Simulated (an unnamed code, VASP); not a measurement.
# Zn2SeS in two plane-wave programs, part 2 of 2

Wanted: the spread between two codes on one cell, functional and k mesh. Of the first pair: The structure shown is the start of the unnamed-code relaxation below; VASP solves that cell, so the two are compared at the walk's first step.

VASP 6.6.1 and the unnamed code.

So far: The structure; the unnamed code: relaxation, LDA.

### Step 3. VASP: single point, LDA, start cell, pair 1

Level of this step: LDA; plane waves and PAW (Zn, S, Se) (VASP).

The same cell, functional (in two slightly different forms), mesh and smearing now go to VASP, with its own data sets.

Lines of VASP's logs that name or quote its potential files are left out.

INCAR reads:

```
SYSTEM = Zn2SeS
PREC = Accurate
ENCUT = 400
EDIFF = 1E-06
NELM = 120
ISMEAR = -1
SIGMA = 0.02
LREAL = .FALSE.
ALGO = Normal
GGA = PW92
NBANDS = 89
LORBIT = 11
LWAVE = .FALSE.
LCHARG = .FALSE.
ISIF = 2
LASPH = .TRUE.
GGA_COMPAT = .FALSE.
EFERMI = MIDGAP
KPAR = 4
```

POSCAR reads:

```
Zn2SeS
1.0
    4.0075980000      0.0000000000      0.0000000000
    0.0000000000      4.0075980000      0.0000000000
    0.0000000000      0.0000000000     21.5632800000
Zn S Se
8 4 4
Direct
    0.0000000000      0.0000000000      0.0000000000
    0.5000000000      0.5000000000      0.1185821452
    0.0000000000      0.0000000000      0.2371642904
    0.5000000000      0.5000000000      0.3557464356
    0.0000000000      0.0000000000      0.4743285808
    0.5000000000      0.5000000000      0.6057464356
    0.0000000000      0.0000000000      0.7371642904
    0.5000000000      0.5000000000      0.8685821452
    0.5000000000      0.0000000000      0.0592910726
    0.0000000000      0.5000000000      0.1778732178
    0.5000000000      0.0000000000      0.2964553630
    0.0000000000      0.5000000000      0.4150375082
    0.5000000000      0.0000000000      0.5400375082
    0.0000000000      0.5000000000      0.6714553630
    0.5000000000      0.0000000000      0.8028732178
    0.0000000000      0.5000000000      0.9342910726
```

KPOINTS reads:

```
Automatic mesh
0
Gamma
6 6 2
0 0 0
```

The projector-augmented-wave data sets are Zn, S and Se (LDA family, release 64).

On the command line:

```sh
$ mpirun -np 4 vasp_std
```

Numbers of over 12 decimals in the logs are rounded to 6 here.

What it wrote:

```text
[banner, memory and clock lines left out]
running    4 mpi-ranks, on    1 nodes
 distrk:  each k-point on    1 cores,    4 groups
 distr:  one band on    1 cores,    1 groups

 POSCAR found type information on POSCAR ZnS Se
 POSCAR found :  3 types and      16 ions
|                                                                             |
|               ----> ADVICE to this user running VASP <----                  |
|                                                                             |
|     You enforced a specific xc type in the INCAR file but a different       |
|     [... a line on the potential file left out ...]
|     I HOPE YOU KNOW WHAT YOU ARE DOING!                                     |
|                                                                             |

 LDA part: xc-table for (Slater(with rela. corr.)+PW92), standard interpolation
 POSCAR, INCAR and KPOINTS ok, starting setup
 FFT: planning ... GRIDC
 FFT: planning ... GRID_SOFT
 FFT: planning ... GRID
 WAVECAR not read
 entering main loop
       N       E                     dE             d eps       ncg     rms          rms(c)
DAV:   1     0.112782644014E+04    0.11278E+04   -0.54440E+04  3560   0.158E+03
DAV:   2     0.119927171082E+03   -0.10079E+04   -0.96147E+03  3560   0.402E+02
DAV:   3    -0.539403829245E+02   -0.17387E+03   -0.16875E+03  3949   0.155E+02
DAV:   4    -0.644267567809E+02   -0.10486E+02   -0.10404E+02  4120   0.384E+01
DAV:   5    -0.646254323198E+02   -0.19868E+00   -0.19825E+00  3999   0.529E+00    0.160E+01
DAV:   6    -0.617278323913E+02    0.28976E+01   -0.62640E+00  5221   0.384E+01    0.121E+01
DAV:   7    -0.618022002488E+02   -0.74368E-01   -0.68957E+00  3999   0.769E+00    0.385E+00
DAV:   8    -0.616820521002E+02    0.12015E+00   -0.43138E-01  4318   0.417E+00    0.116E+00
DAV:   9    -0.616745571026E+02    0.74950E-02   -0.13045E-01  4528   0.246E+00    0.429E-01
DAV:  10    -0.616744935420E+02    0.63561E-04   -0.66185E-03  4272   0.104E+00    0.261E-01
DAV:  11    -0.616745701556E+02   -0.76614E-04   -0.13987E-03  5160   0.352E-01    0.139E-01
DAV:  12    -0.616746206817E+02   -0.50526E-04   -0.33675E-04  4544   0.169E-01    0.640E-02
DAV:  13    -0.616746030926E+02    0.17589E-04   -0.88509E-05  4536   0.144E-01    0.184E-02
DAV:  14    -0.616746035750E+02   -0.48242E-06   -0.26239E-05  4248   0.409E-02    0.111E-02
DAV:  15    -0.616746039843E+02   -0.40925E-06   -0.48419E-06  3544   0.171E-02
   1 F= -.61674604E+02 E0= -.61674604E+02  d E =-.761555E-15
```

Parts of OUTCAR (step 3):

```text
ion  position               nearest neighbor table
   1  0.000  0.000  0.000-   9 2.38   9 2.38  16 2.45  16 2.45
   2  0.500  0.500  0.119-  10 2.38  10 2.38   9 2.38   9 2.38
   3  0.000  0.000  0.237-  11 2.38  11 2.38  10 2.38  10 2.38
   4  0.500  0.500  0.356-  11 2.38  11 2.38  12 2.38  12 2.38
   5  0.000  0.000  0.474-  12 2.38  12 2.38  13 2.45  13 2.45
   6  0.500  0.500  0.606-  13 2.45  13 2.45  14 2.45  14 2.45
   7  0.000  0.000  0.737-  15 2.45  15 2.45  14 2.45  14 2.45
   8  0.500  0.500  0.869-  16 2.45  16 2.45  15 2.45  15 2.45
   9  0.500  0.000  0.059-   1 2.38   1 2.38   2 2.38   2 2.38
  10  0.000  0.500  0.178-   2 2.38   2 2.38   3 2.38   3 2.38
  11  0.500  0.000  0.296-   3 2.38   4 2.38   4 2.38   3 2.38
  12  0.000  0.500  0.415-   5 2.38   5 2.38   4 2.38   4 2.38
  13  0.500  0.000  0.540-   6 2.45   6 2.45   5 2.45   5 2.45
  14  0.000  0.500  0.671-   6 2.45   7 2.45   7 2.45   6 2.45
  15  0.500  0.000  0.803-   7 2.45   7 2.45   8 2.45   8 2.45
  16  0.000  0.500  0.934-   8 2.45   8 2.45   1 2.45   1 2.45

  LATTYP: Found a simple tetragonal cell.
 ALAT       =     4.0075980000
 C/A-ratio  =     5.3805995512

 Subroutine GETGRP returns: Found  8 space group operations
 (whereof  4 operations were pure point group operations)

The static configuration has the point symmetry C_2v.
 The point group associated with its full space group is D_2d.

 Found     20 irreducible k-points:

   k-points           NKPTS =     20   k-points in BZ     NKDIM =     20   number of bands    NBANDS=     89

   dimension x,y,z NGX =    28 NGY =   28 NGZ =  144
   dimension x,y,z NGXF=    56 NGYF=   56 NGZF=  288

   ENCUT  =  400.0 eV  29.40 Ry    5.42 a.u.   6.54  6.54 35.16*2*pi/ulx,y,z

   NELECT =     144.0000    total number of electrons

 k-points in reciprocal lattice and weights: Automatic mesh
   0.00000000  0.00000000  0.00000000       0.014
   0.16666667  0.00000000  0.00000000       0.056
   0.33333333  0.00000000  0.00000000       0.056
   0.50000000  0.00000000  0.00000000       0.028
   0.16666667  0.16666667  0.00000000       0.056
   0.33333333  0.16666667  0.00000000       0.111
   0.50000000  0.16666667  0.00000000       0.056
   0.33333333  0.33333333  0.00000000       0.056
   0.50000000  0.33333333  0.00000000       0.056
[...]
0.50000000  0.33333333  0.50000000       0.056
   0.50000000  0.50000000  0.50000000       0.014

 average (electrostatic) potential at core
       1 -37.9955       2 -38.0044       3 -38.0018       4 -38.0043       5 -37.9954
       6 -37.9833       7 -37.9863       8 -37.9834       9 -89.7411      10 -89.7271
      11 -89.7271      12 -89.7410      13 -61.9505      14 -61.9669      15 -61.9669
      16 -61.9506

 E-fermi :   2.2504

 k-point     1 :       0.0000    0.0000    0.0000
  band No.  band energies     occupation
    ...
     68       1.1214      2.00000
     69       1.1214      2.00000
     70       1.5865      2.00000
     71       1.5865      2.00000
     72       1.6148      2.00000
     73       2.8860      0.00000
     74       4.2869      0.00000
     75       4.3062      0.00000
     76       4.4324      0.00000
     77       4.5528      0.00000
    ...

 k-point     2 :       0.1667    0.0000    0.0000
  band No.  band energies     occupation
    ...
     68       1.1091      2.00000
     69       1.1712      2.00000
     70       1.2747      2.00000
     71       1.3198      2.00000
     72       1.5114      2.00000
     73       4.0069      0.00000
     74       4.3563      0.00000
     75       4.3750      0.00000
     76       4.7206      0.00000
     77       5.0004      0.00000
    ...

 k-point     3 :       0.3333    0.0000    0.0000
  band No.  band energies     occupation
    ...
     68       0.7500      2.00000
     69       0.8665      2.00000
     70       0.8733      2.00000
     71       1.0249      2.00000
     72       1.2606      2.00000
     73       4.4187      0.00000
     74       4.4482      0.00000
     75       4.5928      0.00000
     76       4.6095      0.00000
     77       5.1274      0.00000
    ...

  Total      -12.6883157    -12.6883157     -8.4782288      0.0000000      0.0000000      0.0000000
  in kB      -58.6990990    -58.6990990    -39.2222579      0.0000000      0.0000000      0.0000000
  external PRESSURE =     -52.2068186 kB  Pullay stress =       0.0000000 kB

  energy-cutoff  :      400.00
  volume of cell :      346.32
      direct lattice vectors                 reciprocal lattice vectors
     4.007598000  0.000000000  0.000000000     0.249526025  0.000000000  0.000000000
     0.000000000  4.007598000  0.000000000     0.000000000  0.249526025  0.000000000
     0.000000000  0.000000000 21.563280000     0.000000000  0.000000000  0.046375134

 POSITION                                       TOTAL-FORCE (eV/Angst)
 -----------------------------------------------------------------------------------
      0.00000      0.00000      0.00000         0.000000      0.000000      0.046463
      2.00380      2.00380      2.55702         0.000000      0.000000      0.015513
      0.00000      0.00000      5.11404         0.000000      0.000000      0.000000
      2.00380      2.00380      7.67106         0.000000      0.000000     -0.015513
      0.00000      0.00000     10.22808         0.000000      0.000000     -0.046463
      2.00380      2.00380     13.06188         0.000000      0.000000     -0.016313
      0.00000      0.00000     15.89568         0.000000      0.000000      0.000000
      2.00380      2.00380     18.72948         0.000000      0.000000      0.016313
      2.00380      0.00000      1.27851         0.000000      0.000000      0.020193
      0.00000      2.00380      3.83553         0.000000      0.000000     -0.000017
      2.00380      0.00000      6.39255         0.000000      0.000000      0.000017
      0.00000      2.00380      8.94957         0.000000      0.000000     -0.020193
      2.00380      0.00000     11.64498         0.000000      0.000000     -0.006138
      0.00000      2.00380     14.47878         0.000000      0.000000     -0.000613
      2.00380      0.00000     17.31258         0.000000      0.000000      0.000613
      0.00000      2.00380     20.14638         0.000000      0.000000      0.006138
 -----------------------------------------------------------------------------------
    total drift:                               -0.000000      0.000000     -0.000714

  FREE ENERGIE OF THE ION-ELECTRON SYSTEM (eV)
  ---------------------------------------------------
  free  energy   TOTEN  =       -61.6746039843 eV

  energy  without entropy=      -61.6746039843  energy(sigma->0) =      -61.67460398

 total charge
# of ion       s       p       d       tot
------------------------------------------
    1        0.534   0.450   9.788  10.772
    2        0.522   0.447   9.792  10.762
    3        0.522   0.447   9.792  10.761
    4        0.522   0.447   9.792  10.762
    5        0.534   0.450   9.788  10.772
    6        0.546   0.454   9.783  10.783
    7        0.546   0.454   9.783  10.783
    8        0.546   0.454   9.783  10.783
    9        1.318   2.386   0.000   3.704
   10        1.318   2.388   0.000   3.706
   11        1.318   2.388   0.000   3.706
   12        1.318   2.386   0.000   3.704
   13        1.442   2.414   0.030   3.886
   14        1.442   2.412   0.030   3.884
   15        1.442   2.412   0.030   3.884
   16        1.442   2.414   0.030   3.886
--------------------------------------------------
tot         15.312  22.802  78.421 116.536

[... 3 further parts left out ...]
```

The gap is read on the k-mesh alone, so it is an upper bound where the band edges lie off the mesh.

### Step 4. Comparison

Known differences besides the potentials themselves: the data sets hold 184 valence electrons in the unnamed code (on its PAW soft_1 files) and 144 in VASP; the cutoff is 420 eV in the unnamed code and 400 eV in VASP; VASP's log shows a relativistic correction to its local exchange, the unnamed code's none. Total energies have different zeros and are not compared.

The largest component of a force difference here is 8 meV/Å.

### Step 5. The unnamed code: relaxation, LDA

This run makes the geometry at which the two programs are then compared. The cell compared in this pair holds 329.27 Å³, against 346.32 Å³ for the pair before.

The structure compared here is the end of the unnamed-code relaxation.

This is the run of step 2 again, met here at its other cell.

### Step 6. VASP: single point, LDA, cell relaxed in part, pair 2

The same cell, functional (in two slightly different forms), mesh and smearing now go to VASP, with its own data sets.

INCAR: that of step 3 with these lines changed.

```diff
@@ -2,3 +2,3 @@
 PREC = Accurate
-ENCUT = 400
+ENCUT = 500
 EDIFF = 1E-06
```

POSCAR reads:

```
Zn2SeS
1.0
    4.0075983931      0.0000000000      0.0000000000
    0.0000000000      4.0075983931      0.0000000000
    0.0000000000      0.0000000000     20.5012618048
Zn S Se
8 4 4
Direct
    0.0000000000      0.0000000000      0.0024525416
    0.5000000000      0.5000000000      0.1200333440
    0.0000000000      0.0000000000      0.2371642904
    0.5000000000      0.5000000000      0.3542952368
    0.0000000000      0.0000000000      0.4718760392
    0.5000000000      0.5000000000      0.6043638638
    0.0000000000      0.0000000000      0.7371642904
    0.5000000000      0.5000000000      0.8699647170
    0.5000000000      0.0000000000      0.0613478314
    0.0000000000      0.5000000000      0.1785804181
    0.5000000000      0.0000000000      0.2957481627
    0.0000000000      0.5000000000      0.4129807494
    0.5000000000      0.0000000000      0.5380971215
    0.0000000000      0.5000000000      0.6707802941
    0.5000000000      0.0000000000      0.8035482867
    0.0000000000      0.5000000000      0.9362314593
```

KPOINTS is that of step 3.

On the command line:

```sh
$ mpirun -np 4 vasp_std
```

What it wrote:

```text
[banner, memory and clock lines left out]
running    4 mpi-ranks, on    1 nodes
[...]
[... a notice as in an earlier step ...]

 LDA part: xc-table for (Slater(with rela. corr.)+PW92), standard interpolation
 POSCAR, INCAR and KPOINTS ok, starting setup
[...]
entering main loop
       N       E                     dE             d eps       ncg     rms          rms(c)
DAV:   1     0.128179072980E+04    0.12818E+04   -0.62272E+04  3560   0.188E+03
DAV:   2     0.155217773997E+03   -0.11266E+04   -0.10761E+04  3560   0.466E+02
DAV:   3    -0.500603075200E+02   -0.20528E+03   -0.19821E+03  3916   0.175E+02
DAV:   4    -0.645842227945E+02   -0.14524E+02   -0.14393E+02  4108   0.462E+01
[...]
DAV:  14    -0.618677122941E+02   -0.50689E-06   -0.16933E-05  4008   0.240E-02    0.181E-02
DAV:  15    -0.618677111112E+02    0.11828E-05   -0.11724E-05  4568   0.446E-02    0.657E-03
DAV:  16    -0.618677108616E+02    0.24967E-06   -0.31123E-06  2864   0.264E-02
   1 F= -.61867711E+02 E0= -.61867711E+02  d E =-.456396E-16
```

OUTCAR, selected parts (step 6):

```text
  Total       -6.5118708     -6.5118708      0.5691346      0.0000000      0.0000000      0.0000000
  in kB      -31.6859973    -31.6859973      2.7693422      0.0000000      0.0000000      0.0000000
  external PRESSURE =     -20.2008842 kB  Pullay stress =       0.0000000 kB

 POSITION                                       TOTAL-FORCE (eV/Angst)
 -----------------------------------------------------------------------------------
      0.00000      0.00000      0.05028         0.000000      0.000000      0.010183
      2.00380      2.00380      2.46084         0.000000      0.000000      0.000257
      0.00000      0.00000      4.86217         0.000000      0.000000      0.000000
      2.00380      2.00380      7.26350         0.000000      0.000000     -0.000257
      0.00000      0.00000      9.67405         0.000000      0.000000     -0.010183
      2.00380      2.00380     12.39022         0.000000      0.000000     -0.001111
      0.00000      0.00000     15.11280         0.000000      0.000000      0.000000
      2.00380      2.00380     17.83537         0.000000      0.000000      0.001111
      2.00380      0.00000      1.25771         0.000000      0.000000     -0.009224
      0.00000      2.00380      3.66112         0.000000      0.000000      0.000886
      2.00380      0.00000      6.06321         0.000000      0.000000     -0.000886
      0.00000      2.00380      8.46663         0.000000      0.000000      0.009224
      2.00380      0.00000     11.03167         0.000000      0.000000      0.010899
      0.00000      2.00380     13.75184         0.000000      0.000000     -0.001981
      2.00380      0.00000     16.47375         0.000000      0.000000      0.001981
      0.00000      2.00380     19.19393         0.000000      0.000000     -0.010899
 -----------------------------------------------------------------------------------
    total drift:                                0.000000      0.000000      0.000566

  FREE ENERGIE OF THE ION-ELECTRON SYSTEM (eV)
  ---------------------------------------------------
  free  energy   TOTEN  =       -61.8677108616 eV

  energy  without entropy=      -61.8677108616  energy(sigma->0) =      -61.86771086

[... 1 part as in an earlier step ...]

[... 2 further parts left out ...]
[key lines of the parts left out:]
E-fermi :   2.8441
```

The run ends at a pressure of -2.02 GPa, with forces up to 0.011 eV/Å.

### Step 7. Differences

What differs besides the data sets and the points named for the pairs above, as far as they apply: the data sets hold 184 valence electrons in the unnamed code (on its PAW soft_1 files) and 144 in VASP; the cutoff is 420 eV in the unnamed code and 500 eV in VASP; the unnamed code's pressure holds a Pulay correction, VASP's none. Total energies have different zeros and are not compared.

Both answers:

```csv
quantity,unnamed code,VASP,difference
pressure (GPa),-2.27,-2.02,-0.25
gap on the k mesh (eV),1.332,1.374,-0.042
```

The largest component of a force difference here is 9 meV/Å. A gap on the mesh is an upper bound, since the band edges may lie between its points.

### Step 8. Summary of results

| Quantity | Value |
| --- | --- |
| r.m.s. force difference (single point, LDA, start cell, pair 1) | 1.7 meV/Å |
| difference in gap on the k mesh (single point, LDA, cell relaxed in part, pair 2) | -0.042 eV |

The difference in gap on the k mesh is -0.042 eV (single point, LDA, cell relaxed in part, pair 2), within the 0.08 eV picked in this series as the mark of a large difference. The data sets hold unlike numbers of valence electrons (184 in the unnamed code and 144 in VASP), so part of the differences may come from the potentials. Such differences can come from data sets, numerical settings and the points named under the comparisons, not from the functional's error against experiment.

[Lines on the potential files, build, host, timing and source positions are cut from VASP's logs without a mark.]

[Logs are printed without paths, hosts, clocks, repeated set-up lines and the standing remarks that a program may print on its own settings, such as how far it seeks lower states.]

[Hosts, paths, dates, database ids (printed as entryN), source tags and the programs' standing remarks are cut or masked in the printed files.]

[VASP runs that did not converge can be left out without a line of their own.]
